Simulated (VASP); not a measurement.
# YSb (Fm-3m) in VASP: single point with r2SCAN

Aim: the single point of YSb with r2SCAN.

All numbers are computed with VASP 6.6.1; they aren't measurements. Logs are shortened: lines on timing, memory, paths and dates and some standing lists are left out, and cuts for length are marked.

## 1. The cell of the first run

Symmetry: Fm-3m, No. 225, cubic system. Conventional cell: a = 5.978 Å, b = 5.978 Å, c = 5.978 Å, α = 90.00°, β = 90.00°, γ = 90.00°. Y (site symmetry m-3m) has 6 Sb at 2.99 Å within 3.9 Å. Within 3.9 Å of Sb (site symmetry m-3m) lie 6 Y at 2.99 Å.

## 2. Single point, r2SCAN

POSCAR

```
YSb
1.0
    0.0000000000      2.9888850000      2.9888850000
    2.9888850000      0.0000000000      2.9888850000
    2.9888850000      2.9888850000      0.0000000000
Y Sb
1 1
Direct
    0.0000000000      0.0000000000      0.0000000000
    0.5000000000      0.5000000000      0.5000000000
```

INCAR.step1

```
ALGO = Normal
EDIFF = 1E-5
ENCUT = 550
GGA = PE
GGA_COMPAT = False
ISMEAR = -1
LASPH = True
LCHARG = False
LREAL = False
LWAVE = True
NBANDS = 15
NELM = 120
PREC = Accurate
SIGMA = 0.1
```

INCAR.step2

```
ALGO = Normal
EDIFF = 1E-6
ENCUT = 550
GGA_COMPAT = False
ISIF = 2
ISMEAR = -1
ISTART = 1
LASPH = True
LCHARG = False
LMIXTAU = True
LREAL = False
LWAVE = False
METAGGA = R2SCAN
NBANDS = 15
NELM = 120
PREC = Accurate
SIGMA = 0.1
```

KPOINTS

```
k-points
0
Gamma
  10 10 10
```

Potentials or basis: VASP PAW PBE potentials, release 64 (Y_sv, Sb).

The run is started by

```console
$ cat potpaw_PBE.64/Y_sv/POTCAR potpaw_PBE.64/Sb/POTCAR > POTCAR
$ cp INCAR.step1 INCAR
$ mpirun -np 1 vasp_std > vasp.out
$ cp INCAR.step2 INCAR
$ mpirun -np 1 vasp_std > vasp.out
```

OUTCAR:

```text
EDIFF = 1E-6
   ENCUT = 550
   ISIF = 2
   ISMEAR = -1
   ISTART = 1
   LASPH = True
   LREAL = False
   METAGGA = R2SCAN
   NELM = 120
   PREC = Accurate

 ion  position               nearest neighbor table
   1  0.000  0.000  0.000-   2 2.99   2 2.99   2 2.99   2 2.99   2 2.99   2 2.99
   2  0.500  0.500  0.500-   1 2.99   1 2.99   1 2.99   1 2.99   1 2.99   1 2.99

  LATTYP: Found a face centered cubic cell.
 ALAT       =     5.9777700000

  Lattice vectors:

 A1 = (   0.0000000000,   2.9888850000,   2.9888850000)
 A2 = (   2.9888850000,   0.0000000000,   2.9888850000)
 A3 = (   2.9888850000,   2.9888850000,   0.0000000000)

Analysis of symmetry for initial positions (statically):
=====================================================================
 Subroutine PRICEL returns:
 Original cell was already a primitive cell.

 Routine SETGRP: Setting up the symmetry group for a
 face centered cubic supercell.

 Subroutine GETGRP returns: Found 48 space group operations
 (whereof 48 operations were pure point group operations)
 out of a pool of 48 trial point group operations.

The static configuration has the point symmetry O_h .

Analysis of symmetry for dynamics (positions and initial velocities):
=====================================================================
 Subroutine PRICEL returns:
 Original cell was already a primitive cell.

 Routine SETGRP: Setting up the symmetry group for a
 face centered cubic supercell.

 Subroutine GETGRP returns: Found 48 space group operations
 (whereof 48 operations were pure point group operations)
 out of a pool of 48 trial point group operations.

The dynamic configuration has the point symmetry O_h .

 Subroutine INISYM returns: Found 48 space group operations
 (whereof 48 operations are pure point group operations),
 and found     1 'primitive' translations

----------------------------------------------------------------------------------------

                                     Primitive cell

  volume of cell :      53.4020

  direct lattice vectors                    reciprocal lattice vectors
     0.000000000  2.988885000  2.988885000    -0.167286463  0.167286463  0.167286463
     2.988885000  0.000000000  2.988885000     0.167286463 -0.167286463  0.167286463
     2.988885000  2.988885000  0.000000000     0.167286463  0.167286463 -0.167286463

  length of vectors
     4.226921703  4.226921703  4.226921703     0.289748653  0.289748653  0.289748653
[... 83 lines left out ...]
   EDIFFG = 0.1E-04   stopping-criterion for IOM
   NSW    =      0    number of steps for IOM
   IBRION =     -1    ionic relax: 0-MD 1-quasi-New 2-CG
   NFREE  =      0    steps in history (QN), initial steepest desc. (CG)
   ISIF   =      2    stress and relaxation
   ISYM   =      2    0-nonsym 1-usesym 2-fastsym
   POTIM  = 0.5000    time-step for ionic-motion
   TEBEG  =    0.0;   TEEND  =   0.0 temperature during run
   PSTRESS=    0.0 pullay stress
   NELECT =      16.0000    total number of electrons
   NUPDOWN=      -1.0000    fix difference up-down
   EMIN   =  10.00;   EMAX   =-10.00  energy-range for DOS
   EFERMI =   0.00;   METHOD = LEGACY
   ISMEAR =    -1;   SIGMA  =   0.10  broadening in eV -4-tet -1-fermi 0-gaus
   EFERMI_NEDOS =   21; number of points for ismear=-14 and -15
   IALGO  =     38    algorithm
   IMIX   =      4    mixing-type and parameters
     AMIX     =   0.40;   BMIX     =  1.00
     AMIX_MAG =   1.60;   BMIX_MAG =  1.00
  volume/ion in A,a.u.               =      26.70       180.19
  Fermi-wavevector in a.u.,A,eV,Ry     =   1.095458  2.070115 16.327367  1.200028
  Thomas-Fermi vector in A             =   2.231782
   LORBIT       =      0    0 simple, 1 ext, 2 COOP (PROOUT), +10 PAW based schemes
   METAGGA = R2SCAN    functional components
   LHFCALC =     F    Hartree Fock is set to
   AEXX    =    0.0000 exact exchange contribution
   IVDW    =     0    specifies the selected vdW correction
   LEPSILON=     F    determine dielectric tensor
   LRPA    =     F    only Hartree local field effects (RPA)
 non-spin polarized calculation
  energy-cutoff  :      550.00
  volume of cell :       53.40
 maximum number of plane-waves:      1588
   NGX = 17   NGY = 17   NGZ = 17

 number of electron      16.0000000 magnetization

 Free energy of the ion-electron system (eV)
  ---------------------------------------------------
  ext. energy  EPLUGINS =         0.00000000
  ---------------------------------------------------
  free energy    TOTEN  =       -48.62663457 eV

  energy without entropy =      -48.61768377  energy(sigma->0) =      -48.62215917

 E-fermi :   6.0434     XC(G=0): -10.6432

 val. band max:        6.0393369806   @ k =   0.1000   0.0000   0.0000
 cond. band min:       6.1341172130   @ k =   0.1000   0.1000   0.0000
 fundamental gap:      0.0947802324
 Fermi energy:         6.0434141994

 k-point     1 :       0.0000    0.0000    0.0000
  band No.  band energies     occupation
      1     -38.0670      2.00000
      2     -17.4070      2.00000
      3     -17.4070      2.00000
      4     -17.4070      2.00000
      5      -4.7237      2.00000
      6       6.8387      0.00070
      7       6.8387      0.00070
      8       6.8387      0.00070
      9       7.2874      0.00001
     10       7.2874      0.00001
     11       7.2874      0.00001
     12       7.9463      0.00000
     13       7.9464      0.00000
     14      11.6874      0.00000
[... 401 lines left out ...]
      2     -17.5187      2.00000
      3     -17.4513      2.00000
      4     -17.4470      2.00000
      5      -3.4326      2.00000
      6       2.5744      2.00000
      7       4.5630      2.00000
      8       5.0040      1.99994
      9       6.3458      0.09269
     10       8.9838      0.00000
     11      10.1949      0.00000
     12      10.3869      0.00000
     13      11.4732      0.00000
     14      11.7961      0.00000
     15      15.6009      0.00000

 [... further k-points ...]
[... 5 lines left out ...]
  --------------------------------------------------------------------------------------
  -------------------------------------------------------------------------------------
  Total        3.0417487      3.0417487      3.0417487      0.0000000      0.0000000     -0.0000000
  in kB       91.2591255     91.2591255     91.2591255      0.0000000      0.0000000     -0.0000000
  external PRESSURE =      91.2591255 kB  Pullay stress =       0.0000000 kB

 VOLUME and BASIS-vectors are now :
 -----------------------------------------------------------------------------
  energy-cutoff  :      550.00
  volume of cell :       53.40
      direct lattice vectors                 reciprocal lattice vectors
     0.000000000  2.988885000  2.988885000    -0.167286463  0.167286463  0.167286463
     2.988885000  0.000000000  2.988885000     0.167286463 -0.167286463  0.167286463
     2.988885000  2.988885000  0.000000000     0.167286463  0.167286463 -0.167286463

 POSITION                                       TOTAL-FORCE (eV/Angst)
 -----------------------------------------------------------------------------------
      0.00000      0.00000      0.00000         0.000000      0.000000     -0.000000
      2.98888      2.98888      2.98888         0.000000      0.000000      0.000000
 -----------------------------------------------------------------------------------
    total drift:                                0.000000     -0.000000     -0.000000

  FREE ENERGIE OF THE ION-ELECTRON SYSTEM (eV)
  ---------------------------------------------------
  free  energy   TOTEN  =       -48.6266345716 eV

  energy  without entropy=      -48.6176837693  energy(sigma->0) =      -48.62215917
```

It took 1.7 min on 1 thread of Intel Xeon 8481C, shared host; peak memory 0.23 GiB.

Results:

| Property | Result |
| --- | --- |
| Free energy | -48.6266 eV |
| Pressure | 9.1 GPa |
| Band gap on the k mesh | zero (bands 8 and 9 overlap by 1.35 eV) |

Levels at points of the mesh, in eV from the Fermi level:
| k point | band 6 | band 7 | band 8 | band 9 | band 10 | band 11 |
| --- | --- | --- | --- | --- | --- | --- |
| (0.00, 0.00, 0.00) | 0.80 | 0.80 | 0.80 | 1.24 | 1.24 | 1.24 |
| (0.50, 0.00, 0.00) | -4.77 | -2.17 | -2.17 | 3.44 | 3.44 | 3.85 |
| (0.50, 0.50, 0.00) | -3.32 | -0.89 | -0.89 | -0.56 | 2.90 | 3.82 |

Caveat: the cell stands under pressure; the PAW data sets were made with another functional, which shifts forces and pressure a little; spin-orbit coupling is left out, which moves the levels of the heavy elements.

The gap in the log of VASP goes by the Fermi energy; the results here count the filled bands.